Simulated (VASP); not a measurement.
Output of a VASP run:

**OSZICAR**
```
...
DAV:   7    -0.194718737155E+02    0.11951E+00   -0.77386E-01  3096   0.989E+00    0.274E+00
DAV:   8    -0.194645976925E+02    0.72760E-02   -0.17002E-01  3053   0.464E+00    0.866E-01
DAV:   9    -0.194608877234E+02    0.37100E-02   -0.33851E-02  3017   0.190E+00    0.461E-01
DAV:  10    -0.194612223391E+02   -0.33462E-03   -0.21026E-03  3167   0.602E-01    0.162E-01
DAV:  11    -0.194611176223E+02    0.10472E-03   -0.71581E-04  2880   0.273E-01    0.392E-02
DAV:  12    -0.194611178732E+02   -0.25091E-06   -0.39701E-05  2968   0.755E-02    0.852E-03
DAV:  13    -0.194611182399E+02   -0.36671E-06   -0.25780E-06  2310   0.246E-02
   1 F= -.19461118E+02 E0= -.19461327E+02  d E =-.194611E+02
       N       E                     dE             d eps       ncg     rms          rms(c)
DAV:   1    -0.205683771455E+02   -0.11073E+01   -0.42707E+01  2409   0.955E+01    0.739E+00
DAV:   2    -0.196110352033E+02    0.95734E+00   -0.34479E+00  2911   0.257E+01    0.346E+00
DAV:   3    -0.193716578309E+02    0.23938E+00   -0.10218E+00  3798   0.997E+00    0.737E-01
DAV:   4    -0.193827732629E+02   -0.11115E-01   -0.76700E-02  4218   0.243E+00    0.759E-01
DAV:   5    -0.193890326270E+02   -0.62594E-02   -0.30592E-03  3226   0.572E-01    0.535E-01
DAV:   6    -0.194020089938E+02   -0.12976E-01   -0.24997E-02  3560   0.996E-01    0.163E-01
DAV:   7    -0.194022287667E+02   -0.21977E-03   -0.13680E-03  2750   0.350E-01    0.914E-02
DAV:   8    -0.194022683284E+02   -0.39562E-04   -0.12338E-04  3837   0.124E-01    0.174E-02
DAV:   9    -0.194022612504E+02    0.70779E-05   -0.13076E-05  2716   0.428E-02    0.866E-03
DAV:  10    -0.194022647842E+02   -0.35337E-05   -0.26083E-06  2161   0.171E-02    0.699E-04
DAV:  11    -0.194022646960E+02    0.88107E-07   -0.32002E-07  1197   0.711E-03
   2 F= -.19402265E+02 E0= -.19402525E+02  d E =0.588535E-01
       N       E                     dE             d eps       ncg     rms          rms(c)
DAV:   1    -0.200382813450E+02   -0.63602E+00   -0.19092E+01  2249   0.631E+01    0.593E+00
DAV:   2    -0.195564503989E+02    0.48183E+00   -0.12144E+00  2605   0.158E+01    0.216E+00
DAV:   3    -0.194648413541E+02    0.91609E-01   -0.60273E-01  3567   0.775E+00    0.101E+00
DAV:   4    -0.194742912958E+02   -0.94499E-02   -0.14802E-02  2843   0.135E+00    0.551E-01
DAV:   5    -0.194838199222E+02   -0.95286E-02   -0.30692E-02  3876   0.103E+00    0.179E-01
DAV:   6    -0.194840871718E+02   -0.26725E-03   -0.46998E-04  2501   0.193E-01    0.234E-01
DAV:   7    -0.194836461059E+02    0.44107E-03   -0.71778E-04  3922   0.318E-01    0.839E-03
DAV:   8    -0.194836484563E+02   -0.23504E-05   -0.16875E-05  2730   0.380E-02    0.465E-03
DAV:   9    -0.194836483798E+02    0.76544E-07   -0.77044E-07  1746   0.990E-03
   3 F= -.19483648E+02 E0= -.19483883E+02  d E =-.225301E-01
       N       E                     dE             d eps       ncg     rms          rms(c)
DAV:   1    -0.194837194668E+02   -0.71011E-04   -0.20722E-03  2344   0.665E-01    0.609E-02
DAV:   2    -0.194836659924E+02    0.53474E-04   -0.14714E-04  2776   0.174E-01    0.240E-02
DAV:   3    -0.194836539661E+02    0.12026E-04   -0.57909E-05  3924   0.771E-02    0.836E-03
DAV:   4    -0.194836555775E+02   -0.16114E-05   -0.14528E-06  2032   0.119E-02    0.514E-03
DAV:   5    -0.194836573854E+02   -0.18080E-05   -0.13369E-06  1714   0.713E-03    0.195E-03
DAV:   6    -0.194836582715E+02   -0.88603E-06   -0.50157E-07  1230   0.792E-03
   4 F= -.19483658E+02 E0= -.19483893E+02  d E =-.225400E-01
```

### OUTCAR
```
------------------------ aborting loop because EDIFF is reached ----------------------------------------
  FORCE on cell =-STRESS in cart. coord.  units (eV):
  Direction    XX          YY          ZZ          XY          YZ          ZX
  --------------------------------------------------------------------------------------
  Total       -0.0010058     -0.0010058     -0.0010058     -0.0000000     -0.0000000      0.0000000
  in kB       -0.0737122     -0.0737122     -0.0737122     -0.0000000     -0.0000000      0.0000000
  external PRESSURE =      -0.0737122 kB  Pullay stress =       0.0000000 kB
  volume of cell :       21.86
      direct lattice vectors                 reciprocal lattice vectors
     0.000000000  2.219315670  2.219315670    -0.225294674  0.225294674  0.225294674
     2.219315670  0.000000000  2.219315670     0.225294674 -0.225294674  0.225294674
     2.219315670  2.219315670 -0.000000000     0.225294674  0.225294674 -0.225294674
  FREE ENERGIE OF THE ION-ELECTRON SYSTEM (eV)
  ---------------------------------------------------
  free  energy   TOTEN  =       -19.4836582715 eV

  energy  without entropy=      -19.4843616019  energy(sigma->0) =      -19.48389271

 reached required accuracy - stopping structural energy minimisation
```
(Selected blocks of OUTCAR.)

### POSCAR
```
NbN
1
    0.0000000000     2.1950000000     2.1950000000
    2.1950000000     0.0000000000     2.1950000000
    2.1950000000     2.1950000000     0.0000000000
Nb N
1 1
Direct
  0.0000000000   0.0000000000   0.0000000000
  0.5000000000   0.5000000000   0.5000000000
```

Task: Reconstruct the remaining input files.

Result: One answer among several that fit: the input of the run itself, RPBE GGA, plane waves, VASP's PBE PAW potentials (set 64).

KPOINTS:
```
Automatic mesh
0
Gamma
13 13 13
0 0 0
```

INCAR:
```
SIGMA  =  0.1   ! width (eV)
LWAVE  =  F
ENCUT  =  520   ! plane-wave cut-off (eV)
LASPH  =  T
ALGO  =  Normal
EDIFFG  =  -0.01
LMAXMIX  =  4
LREAL  =  F   ! projection in real space or not
NSW  =  60   ! most ionic steps
EDIFF  =  1E-6   ! SCF stop (eV)
ISIF  =  3
LCHARG  =  F
ISMEAR  =  1
IBRION  =  2
SYSTEM  =  NbN
GGA  =  RP
NELM  =  100   ! most electronic steps
PREC  =  Accurate
```

POTCAR, in this order: Nb_sv N (PBE.64 set). Program: vasp_std.

Energy and stress use the plane-wave basis of the starting cell.

The compound is NbN in the rock salt structure, the cubic δ form, which competes with hexagonal ones. This run relaxes it. Symmetry was kept, so distortions that lower it aren't found. VASP warned that the highest band is occupied, so more bands are needed.
